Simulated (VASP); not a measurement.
An input for Quantum ESPRESSO's pw.x (written as the equivalent of a VASP run, and not itself run):

```
&CONTROL
  calculation = 'relax'
  pseudo_dir = './pseudo'
  outdir = './out'
  tprnfor = .true.
  tstress = .true.
  nstep = 30
  forc_conv_thr = 0.00039
/
&SYSTEM
  ibrav = 0
  nat = 2
  ntyp = 1
  ecutwfc = 84
  occupations = 'smearing'
  smearing = 'methfessel-paxton'
  degauss = 0.00735
  input_dft = 'pbe'
/
&ELECTRONS
  conv_thr = 7.3e-09
  electron_maxstep = 100
/
&IONS
/
ATOMIC_SPECIES
  As 74.922 As.upf
CELL_PARAMETERS angstrom
     3.7300461   -1.9671266   -0.0026907
     3.7300461    1.9671266   -0.0026907
     2.7544675    0.0000000    3.1581030
ATOMIC_POSITIONS crystal
  As   0.2270881  0.2270881  0.2270881
  As   0.7729119  0.7729119  0.7729119
K_POINTS automatic
  10 10 10 0 0 0
```

**Question.** Write the VASP files for the same calculation (PBE).

**Answer.** Several could match; the one computed here: 
INCAR:
```
SYSTEM=As
PREC=Accurate; ENCUT=480; LREAL=.False.
LASPH=.True.
EDIFF=1E-7; NELM=100; ALGO=Normal
LMAXMIX=4
ISMEAR=1; SIGMA=0.1
GGA=PE
IBRION=2; NSW=30; ISIF=2
EDIFFG=-0.01
LWAVE=.False.; LCHARG=.False.
```

KPOINTS:
```
Automatic mesh
0
Gamma
10 10 10
0 0 0
```

POSCAR:
```
As
1.0
  3.7300460666  -1.9671265532  -0.0026906552
  3.7300460666   1.9671265532  -0.0026906552
  2.7544675087   0.0000000000   3.1581029982
As
2
Cart
  2.3196047647   0.0000000000   0.7159455234
  7.8949548772   0.0000000000   2.4367761644
```

POTCAR, in this order: As (PBE.64 set). Program: vasp_std.

What does not carry over: the potentials are each code's own (VASP's PAW set, PseudoDojo norm-conserving files in pw.x), so ENCUT and ecutwfc are chosen apart and not converted; conv_thr bounds pw.x's estimated SCF error, while EDIFF bounds the energy change between steps; forc_conv_thr acts on force components and is met together with etot_conv_thr.

The compound is As in the a7 structure. This cell was strained or had an atom moved on purpose. Symmetry was kept, so distortions that lower it aren't found.
